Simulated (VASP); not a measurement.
Computed with PBE GGA, VASP's PBE PAW potentials (set 64) (plane waves; VASP).

Input for VASP

### INCAR
```
# general
SYSTEM  = Cr atom
PREC    = Normal
ENCUT   = 520
LREAL   = F
LASPH   = T
ISYM    = 0

# electronic loop
EDIFF   = 1E-6
NELM    = 200
ALGO    = All
LMAXMIX = 4

# smearing
ISMEAR  = 0
SIGMA   = 0.01

# functional
GGA     = PE

# spin
ISPIN   = 2
MAGMOM  = 6
NUPDOWN = 6

# output
LWAVE   = F
LCHARG  = F
LORBIT  = 10
```

### KPOINTS
```
Automatic mesh
0
Gamma
1 1 1
0 0 0
```

**POSCAR**
```
Cr atom
13.0
  0.9230769231   0.0000000000   0.0000000000
  0.0000000000   0.9615384615   0.0000000000
  0.0000000000   0.0000000000   1.0000000000
Cr
1
direct
  0.0000000000   0.0000000000   0.0000000000
```

POTCAR, in this order: Cr_pv (PBE.64 set). Program: vasp_gam. Read from the step before: WAVECAR.

Output

OUTCAR:
```
 ion  position               nearest neighbor table
   1  0.000  0.000  0.000-
 Subroutine IBZKPT returns following result:
 Found      1 irreducible k-points:

 Following reciprocal coordinates:
            Coordinates               Weight
  0.000000  0.000000  0.000000      1.000000
   k-points           NKPTS =      1   k-points in BZ     NKDIM =      1   number of bands    NBANDS=     13
   number of dos      NEDOS =    301   number of ions     NIONS =      1
   total plane-waves  NPLWV = 392000
   dimension x,y,z NGX =    70 NGY =   70 NGZ =   80
   dimension x,y,z NGXF=   140 NGYF=  140 NGZF=  160
   ions per type =               1
   PREC   = normal    normal or accurate (medium, high low for compatibility)
   ISTART =      1    job   : 0-new  1-cont  2-samecut
   ICHARG =      0    charge: 1-file 2-atom 10-const
   ISPIN  =      2    spin polarized calculation?
   LNONCOLLINEAR =      F non collinear calculations
   LSORBIT =      F    spin-orbit coupling
   INIWAV =      1    electr: 0-lowe 1-rand  2-diag
   ENCUT  =  520.0 eV  38.22 Ry    6.18 a.u.  22.31 23.24 24.17*2*pi/ulx,y,z
   NELM   =    200;   NELMIN=  2; NELMDL=  0     # of ELM steps
   EDIFF  = 0.1E-05   stopping-criterion for ELM
   LREAL  =      F    real-space projection
   NLSPLINE    = F    spline interpolate recip. space projectors
   LMAXMIX     =    4 max onsite mixed and CHGCAR
   VOSKOWN=      0    Vosko Wilk Nusair interpolation
   EDIFFG = 0.1E-04   stopping-criterion for IOM
   NSW    =      0    number of steps for IOM
   NBLOCK =      1;   KBLOCK =      1    inner block; outer block
   IBRION =     -1    ionic relax: 0-MD 1-quasi-New 2-CG
   NFREE  =      0    steps in history (QN), initial steepest desc. (CG)
   ISIF   =      2    stress and relaxation
   ISYM   =      0    0-nonsym 1-usesym 2-fastsym
   TEIN   =    0.0    initial temperature
   TEBEG  =    0.0;   TEEND  =   0.0 temperature during run
   SMASS  =  -3.00    Nose mass-parameter (am)
   PSTRESS=    0.0 pullay stress
   NELECT =      12.0000    total number of electrons
...
```

OSZICAR:
```
       N       E                     dE             d eps       ncg     rms           ort
SDA:   1    -0.544687367358E+01   -0.54469E+01    0.00000E+00    13   0.452E-08   0.000E+00
SDA:   2    -0.544687368235E+01   -0.87691E-08   -0.87846E-08    13   0.614E-07  -0.980E-08
   1 F= -.54468737E+01 E0= -.54468737E+01  d E =-.116146E-24  mag=     6.0000
```

File OUTCAR:
```
------------------------ aborting loop because EDIFF is reached ----------------------------------------
  FORCE on cell =-STRESS in cart. coord.  units (eV):
  Direction    XX          YY          ZZ          XY          YZ          ZX
  --------------------------------------------------------------------------------------
  Total       -0.0106967     -0.0102145     -0.0086462     -0.0000014      0.0000004      0.0000013
  in kB       -0.0087887     -0.0083925     -0.0071039     -0.0000012      0.0000003      0.0000010
  external PRESSURE =      -0.0080951 kB  Pullay stress =       0.0000000 kB
  volume of cell :     1950.00
      direct lattice vectors                 reciprocal lattice vectors
    12.000000000  0.000000000  0.000000000     0.083333333  0.000000000  0.000000000
     0.000000000 12.500000000  0.000000000     0.000000000  0.080000000  0.000000000
     0.000000000  0.000000000 13.000000000     0.000000000  0.000000000  0.076923077
 POSITION                                       TOTAL-FORCE (eV/Angst)
 -----------------------------------------------------------------------------------
      0.00000      0.00000      0.00000         0.000252     -0.000133      0.000356
 -----------------------------------------------------------------------------------
    total drift:                                0.000252     -0.000133      0.000356
  FREE ENERGIE OF THE ION-ELECTRON SYSTEM (eV)
  ---------------------------------------------------
  free  energy   TOTEN  =        -5.4468736823 eV

  energy  without entropy=       -5.4468736823  energy(sigma->0) =       -5.44687368

 total charge

# of ion       s       p       d       tot
------------------------------------------
    1        0.252   5.974   4.342  10.569

 magnetization (x)

# of ion       s       p       d       tot
------------------------------------------
    1        0.252   0.002   4.342   4.596
```
(Selected blocks of OUTCAR.)

### OUTCAR
```
 val. band max:       -3.6100052528   @ k =   0.0000   0.0000   0.0000

 cond. band min:      -1.2087701128   @ k =   0.0000   0.0000   0.0000


 Fermi energy:        -3.4674571338

 spin component 1

 k-point     1 :       0.0000    0.0000    0.0000
  band No.  band energies     occupation
      1     -46.1188      1.00000
      2     -46.1188      1.00000
      3     -46.1188      1.00000
      4      -4.3651      1.00000
      5      -3.6101      1.00000
      6      -3.6101      1.00000
      7      -3.6101      1.00000
      8      -3.6100      1.00000
      9      -3.6100      1.00000
     10      -1.1050      0.00000
     11      -1.0999      0.00000
     12      -1.0927      0.00000
     13      -0.2355      0.00000

 Fermi energy:       -41.6889783587

 spin component 2

 k-point     1 :       0.0000    0.0000    0.0000
  band No.  band energies     occupation
      1     -41.7616      1.00000
      2     -41.7615      1.00000
      3     -41.7615      1.00000
      4      -1.2088      0.00000
      5       0.2593      0.00000
      6       0.4505      0.00000
      7       0.4507      0.00000
      8       0.4507      0.00000
      9       0.4513      0.00000
     10       0.4576      0.00000
     11       0.9260      0.00000
     12       0.9946      0.00000
     13       1.0488      0.00000
```

The atom is in its septet state 3d5 4s1, with one s and five degenerate d levels filled in spin component 1, which is the ground configuration of chromium.

The cell is a free atom in a box.
